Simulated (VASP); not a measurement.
Calculation: r2SCAN meta-GGA, VASP's PBE PAW potentials (set 64) (plane waves; VASP). Each cell was relaxed at this level, without spin-orbit coupling.

Q: Which of these comes out without a gap?
A) BaS, Fm-3m (225)
B) Al2CdS4, I-4 (82)
C) CaSe, Fm-3m (225)
D) Na, Im-3m (229)

A: D, Na, Im-3m (229). The others have gaps of 2.51 eV (BaS, Fm-3m (225)), 3.40 eV (Al2CdS4, I-4 (82)), 2.53 eV (CaSe, Fm-3m (225)).
